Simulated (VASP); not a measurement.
# ZrPbO3 (Pm-3m) in VASP: a series of runs, part 2 of 2

VASP 6.6.1.

## Step 4: Relaxation of cell and atoms, PBEsol+D3(BJ)

This run uses another cell than the first one, of 14.29 Å³/atom.

INCAR

```
SYSTEM = ZrPbO3
PREC = Accurate
ENCUT = 600
EDIFF = 1E-7
ISMEAR = 0
SIGMA = 0.02
LREAL = .False.
LASPH = .True.
NELM = 120
ALGO = Normal
ISIF = 3
LWAVE = .False.
LCHARG = .False.
GGA = PS
IVDW = 12
IBRION = 2
NSW = 100
EDIFFG = -0.002
GGA_COMPAT = .False.
NELMIN = 4
```

KPOINTS

```
Automatic mesh
0
Gamma
  8 8 8
  0 0 0
```

POSCAR

```
ZrPbO3
1.0
    4.1500000000      0.0000000000      0.0000000000
    0.0000000000      4.1500000000      0.0000000000
    0.0000000000      0.0000000000      4.1500000000
Pb Zr O
1 1 3
Direct
    0.0000000000      0.0000000000      0.0000000000
    0.5000000000      0.5000000000      0.5000000000
    0.5000000000      0.5000000000      0.0000000000
    0.0000000000      0.5000000000      0.5000000000
    0.5000000000      0.0000000000      0.5000000000
```

Potentials or basis: VASP PAW PBE potentials, release 64 (Pb_d, Zr_sv, O).

Command:

```bash
> cat potpaw_PBE.64/Pb_d/POTCAR potpaw_PBE.64/Zr_sv/POTCAR potpaw_PBE.64/O/POTCAR > POTCAR
> mpirun -np 1 vasp_std > vasp.out
```

OUTCAR:

```text
SYSTEM = ZrPbO3
   PREC = Accurate
   ENCUT = 600
   EDIFF = 1E-7
   ISMEAR = 0
   LREAL = .False.
   LASPH = .True.
   NELM = 120
   ISIF = 3
   GGA = PS
   IVDW = 12
   IBRION = 2
   NSW = 100
   EDIFFG = -0.002
   NELMIN = 4
 IVDW          = 12

 ion  position               nearest neighbor table
   1  0.000  0.000  0.000-   3 2.93   4 2.93   5 2.93   4 2.93   5 2.93   3 2.93   4 2.93   4 2.93
                             3 2.93   5 2.93   5 2.93   3 2.93   2 3.59   2 3.59   2 3.59   2 3.59
   2  0.500  0.500  0.500-   3 2.08   4 2.08   5 2.08   3 2.08   5 2.08   4 2.08   1 3.59   1 3.59
                             1 3.59   1 3.59   1 3.59   1 3.59   1 3.59   1 3.59
   3  0.500  0.500  0.000-   2 2.08   2 2.08   1 2.93   1 2.93   1 2.93   1 2.93
   4  0.000  0.500  0.500-   2 2.08   2 2.08   1 2.93   1 2.93   1 2.93   1 2.93
   5  0.500  0.000  0.500-   2 2.08   2 2.08   1 2.93   1 2.93   1 2.93   1 2.93

  LATTYP: Found a simple cubic cell.
 ALAT       =     4.1500000000

  Lattice vectors:

 A1 = (   4.1500000000,   0.0000000000,   0.0000000000)
 A2 = (   0.0000000000,   4.1500000000,   0.0000000000)
 A3 = (   0.0000000000,   0.0000000000,   4.1500000000)

Analysis of symmetry for initial positions (statically):
=====================================================================
 Subroutine PRICEL returns:
 Original cell was already a primitive cell.

 Routine SETGRP: Setting up the symmetry group for a
 simple cubic supercell.

 Subroutine GETGRP returns: Found 48 space group operations
 (whereof 48 operations were pure point group operations)
 out of a pool of 48 trial point group operations.

The static configuration has the point symmetry O_h .

Analysis of symmetry for dynamics (positions and initial velocities):
=====================================================================
 Subroutine PRICEL returns:
 Original cell was already a primitive cell.

 Routine SETGRP: Setting up the symmetry group for a
 simple cubic supercell.

 Subroutine GETGRP returns: Found 48 space group operations
 (whereof 48 operations were pure point group operations)
 out of a pool of 48 trial point group operations.

The dynamic configuration has the point symmetry O_h .

 Subroutine INISYM returns: Found 48 space group operations
 (whereof 48 operations are pure point group operations),
 and found     1 'primitive' translations

----------------------------------------------------------------------------------------

                                     Primitive cell

  volume of cell :      71.4734

  direct lattice vectors                    reciprocal lattice vectors
     4.150000000  0.000000000  0.000000000     0.240963855  0.000000000  0.000000000
     0.000000000  4.150000000  0.000000000     0.000000000  0.240963855  0.000000000
     0.000000000  0.000000000  4.150000000     0.000000000  0.000000000  0.240963855

  length of vectors
     4.150000000  4.150000000  4.150000000     0.240963855  0.240963855  0.240963855

  position of ions in fractional coordinates (direct lattice)
     0.000000000  0.000000000  0.000000000
     0.500000000  0.500000000  0.500000000
     0.500000000  0.500000000  0.000000000
     0.000000000  0.500000000  0.500000000
     0.500000000  0.000000000  0.500000000

  ion indices of the primitive-cell ions
   primitive index   ion index
                 1           1
                 2           2
                 3           3
                 4           4
                 5           5

----------------------------------------------------------------------------------------

 KPOINTS: Automatic mesh

Automatic generation of k-mesh.
 Grid dimensions read from file:
 generate k-points for:    8    8    8

 Generating k-lattice:

  Cartesian coordinates                     Fractional coordinates (reciprocal lattice)
     0.030120482  0.000000000  0.000000000     0.125000000  0.000000000  0.000000000
     0.000000000  0.030120482  0.000000000     0.000000000  0.125000000  0.000000000
     0.000000000  0.000000000  0.030120482     0.000000000  0.000000000  0.125000000

  Length of vectors
     0.030120482  0.030120482  0.030120482

  Shift w.r.t. Gamma in fractional coordinates (k-lattice)
     0.000000000  0.000000000  0.000000000

 Subroutine IBZKPT returns following result:
 ===========================================

 Found     35 irreducible k-points:

 Following reciprocal coordinates:
            Coordinates               Weight
  0.000000  0.000000  0.000000      1.000000
  0.125000  0.000000  0.000000      6.000000
  0.250000  0.000000  0.000000      6.000000
  0.375000  0.000000  0.000000      6.000000
  0.500000  0.000000  0.000000      3.000000
  0.125000  0.125000  0.000000     12.000000
[... 16 lines left out ...]
  0.375000  0.375000  0.125000     24.000000
  0.500000  0.375000  0.125000     24.000000
 [... further k-points ...]
   k-points           NKPTS =     35   k-points in BZ     NKDIM =     35   number of bands    NBANDS=     26
   number of dos      NEDOS =    301   number of ions     NIONS =      5
   total plane-waves  NPLWV =  46656
   dimension x,y,z NGX =    36 NGY =   36 NGZ =   36
   dimension x,y,z NGXF=    72 NGYF=   72 NGZF=   72
   ions per type =               1   1   3
   NGX,Y,Z   is equivalent  to a cutoff of  14.42, 14.42, 14.42 a.u.
   NGXF,Y,Z  is equivalent  to a cutoff of  28.84, 28.84, 28.84 a.u.
 SYSTEM =  ZrPbO3
   PREC   = accura    normal or accurate (medium, high low for compatibility)
   ISTART =      0    job   : 0-new  1-cont  2-samecut
   ICHARG =      2    charge: 1-file 2-atom 10-const
   ISPIN  =      1    spin polarized calculation?
   LNONCOLLINEAR =      F non collinear calculations
   LSORBIT =      F    spin-orbit coupling
   LASPH  =      T    aspherical Exc in radial PAW
   ENCUT  =  600.0 eV  44.10 Ry    6.64 a.u.   8.29  8.29  8.29*2*pi/ulx,y,z
   NELM   =    120;   NELMIN=  4; NELMDL= -5     # of ELM steps
   EDIFF  = 0.1E-06   stopping-criterion for ELM
   LREAL  =      F    real-space projection
   EDIFFG = -.2E-02   stopping-criterion for IOM
   NSW    =    100    number of steps for IOM
   IBRION =      2    ionic relax: 0-MD 1-quasi-New 2-CG
   NFREE  =      1    steps in history (QN), initial steepest desc. (CG)
   ISIF   =      3    stress and relaxation
   ISYM   =      2    0-nonsym 1-usesym 2-fastsym
   POTIM  = 0.5000    time-step for ionic-motion
   TEBEG  =    0.0;   TEEND  =   0.0 temperature during run
   PSTRESS=    0.0 pullay stress
   NELECT =      44.0000    total number of electrons
   NUPDOWN=      -1.0000    fix difference up-down
   EMIN   =  10.00;   EMAX   =-10.00  energy-range for DOS
   EFERMI =   0.00;   METHOD = LEGACY
   ISMEAR =     0;   SIGMA  =   0.02  broadening in eV -4-tet -1-fermi 0-gaus
   EFERMI_NEDOS =   21; number of points for ismear=-14 and -15
   IALGO  =     38    algorithm
   IMIX   =      4    mixing-type and parameters
     AMIX     =   0.40;   BMIX     =  1.00
     AMIX_MAG =   1.60;   BMIX_MAG =  1.00
  volume/ion in A,a.u.               =      14.29        96.47
  Fermi-wavevector in a.u.,A,eV,Ry     =   1.392657  2.631741 26.388427  1.939495
  Thomas-Fermi vector in A             =   2.516379
   LORBIT       =      0    0 simple, 1 ext, 2 COOP (PROOUT), +10 PAW based schemes
   GGA     = PS    functional components
   LHFCALC =     F    Hartree Fock is set to
   AEXX    =    0.0000 exact exchange contribution
   IVDW    =    12    specifies the selected vdW correction
   LEPSILON=     F    determine dielectric tensor
   LRPA    =     F    only Hartree local field effects (RPA)
 conjugate gradient relaxation of ions
 non-spin polarized calculation
 Gauss-broadening in eV      SIGMA  =   0.02
  energy-cutoff  :      600.00
  volume of cell :       71.47
 maximum number of plane-waves:      2409
 NGX is ok and might be reduce to    36
   NGX = 17   NGY = 17   NGZ = 17

--------------------------------------- Ionic step        1  -------------------------------------------

 number of electron      43.9999994 magnetization

 Free energy of the ion-electron system (eV)
  ---------------------------------------------------
  ext. energy  EPLUGINS =         0.00000000
  ---------------------------------------------------
  free energy    TOTEN  =       -41.10145999 eV

  energy without entropy =      -41.10145999  energy(sigma->0) =      -41.10145999

------------------------ aborting loop because EDIFF is reached ----------------------------------------

 Edisp (eV)   -1.19394

 E8    (eV) :    -0.8045
[... 77 lines left out ...]
--------------------------------------- Ionic step        3  -------------------------------------------

 number of electron      43.9999990 magnetization

 Free energy of the ion-electron system (eV)
  ---------------------------------------------------
  ext. energy  EPLUGINS =         0.00000000
  ---------------------------------------------------
  free energy    TOTEN  =       -41.09223891 eV

  energy without entropy =      -41.09223891  energy(sigma->0) =      -41.09223891

 E-fermi :   5.8023     XC(G=0): -11.3632

 val. band max:        5.5742135774   @ k =   0.5000   0.0000   0.0000
 cond. band min:       7.9355164167   @ k =   0.5000   0.0000   0.0000
 fundamental gap:      2.3613028393
 Fermi energy:         5.8023373448

 k-point     1 :       0.0000    0.0000    0.0000
  band No.  band energies     occupation
      1     -41.0883      2.00000
      2     -19.3564      2.00000
      3     -19.3564      2.00000
      4     -19.3564      2.00000
      5     -11.2309      2.00000
      6     -10.7990      2.00000
[... 685 lines left out ...]
     25      10.6531      0.00000
     26      11.4980      0.00000

 [... further k-points ...]

------------------------ aborting loop because EDIFF is reached ----------------------------------------

 Edisp (eV)   -1.22215

 E8    (eV) :    -0.8237
[... 28 lines left out ...]
  FREE ENERGIE OF THE ION-ELECTRON SYSTEM (eV)
  ---------------------------------------------------
  free  energy   TOTEN  =       -42.3143905759 eV

  energy  without entropy=      -42.3143905759  energy(sigma->0) =      -42.31439058

 reached required accuracy - stopping structural energy minimisation
```

Wall time 4.6 min (1 thread of Intel Xeon 8259CL, shared host); peak memory 0.28 GiB.

Results:

```
Free energy                           : -42.3144 eV
Relaxed volume                        : 13.98 Å³/atom
Relaxed cell                          : a = 4.119 Å, b = 4.119 Å, c = 4.119 Å, α = 90.00°, β = 90.00°, γ = 90.00°
Space group after relaxing (to 0.1 Å) : Pm-3m (No. 221)
Energy gained by relaxing             : 3.8 meV/atom
Ionic steps                           : 3
Pressure after relaxing               : 0.0 GPa
Band gap on the k mesh                : 2.36 eV
Dispersion energy per atom            : -0.244 eV
```

The path:
| step | energy change (eV) | largest force (eV/Å) | pressure (GPa) | volume (Å³) |
| --- | --- | --- | --- | --- |
| 1 | 0.0000 | 0.0000 | -3.76 | 71.47 |
| 2 | 0.0088 | 0.0000 | 4.97 | 68.06 |
| 3 | -0.0190 | 0.0000 | -0.02 | 69.90 |

Final structure:
```
CELL_PARAMETERS angstrom
4.11928 0.00000 0.00000
0.00000 4.11928 0.00000
0.00000 0.00000 4.11928
ATOMIC_POSITIONS crystal
Pb 0.00000 0.00000 0.00000
Zr 0.50000 0.50000 0.50000
O 0.50000 0.50000 0.00000
O 0.00000 0.50000 0.50000
O 0.50000 0.00000 0.50000
```

Caveat: the PAW data sets were made with another functional, which shifts forces and pressure a little; spin-orbit coupling is left out, which moves the levels of the heavy elements.
